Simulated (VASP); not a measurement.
All values below come from SCAN meta-GGA, VASP's PBE PAW potentials (set 64) (plane waves; VASP).

VASP input:

**INCAR**
```
# general
SYSTEM  = ZnTe
PREC    = Accurate
ENCUT   = 520
LREAL   = .FALSE.
LASPH   = .TRUE.

# electronic loop
EDIFF   = 1E-6
NELM    = 100
ALGO    = Normal
LMAXMIX = 4
LMIXTAU = .TRUE.

# smearing
ISMEAR  = 0
SIGMA   = 0.05

# functional
METAGGA = SCAN

# ions
IBRION  = 2
NSW     = 60
ISIF    = 3
EDIFFG  = -0.01

# output
LWAVE   = .FALSE.
LCHARG  = .FALSE.
```

File KPOINTS:
```
K-points
0
gamma
  7 7 7
0 0 0
```

File POSCAR:
```
ZnTe
1.0
  0.0000000000   3.0500000000   3.0500000000
  3.0500000000   0.0000000000   3.0500000000
  3.0500000000   3.0500000000   0.0000000000
Zn Te
1 1
direct
  0.0000000000   0.0000000000   0.0000000000
  0.2500000000   0.2500000000   0.2500000000
```

POTCAR, in this order: Zn Te (PBE.64 set). Program: vasp_std.

Unless said otherwise, spin-orbit coupling is left out, though it shifts the bands of the heavy elements here.

Q: Predict the energy per atom (σ→0), volume per atom, band gap (on the k-mesh).

A: 
The energy per atom (σ→0) comes out as -25.852 eV/atom, the band gap (on the k-mesh) is 1.62 eV and the volume per atom comes out as 28.16 Å³/atom.

OSZICAR:
```
...
DAV:   3    -0.517034168359E+02    0.24405E-04   -0.49171E-05   520   0.934E-02    0.289E-02
DAV:   4    -0.517034193080E+02   -0.24721E-05   -0.92758E-05   520   0.119E-01    0.918E-03
DAV:   5    -0.517034277523E+02   -0.84443E-05   -0.94733E-06   520   0.405E-02    0.900E-03
DAV:   6    -0.517034214429E+02    0.63094E-05   -0.11604E-06   430   0.122E-02    0.137E-02
DAV:   7    -0.517034398032E+02   -0.18360E-04   -0.54622E-06   520   0.294E-02    0.316E-03
DAV:   8    -0.517034417238E+02   -0.19206E-05   -0.12028E-06   421   0.120E-02    0.869E-04
DAV:   9    -0.517034418459E+02   -0.12206E-06   -0.62113E-08   260   0.260E-03
   3 F= -.51703442E+02 E0= -.51703442E+02  d E =-.538678E-03
```

The compound is ZnTe in the zinc blende structure. This run relaxes it. Symmetry was kept, so distortions that lower it aren't found.
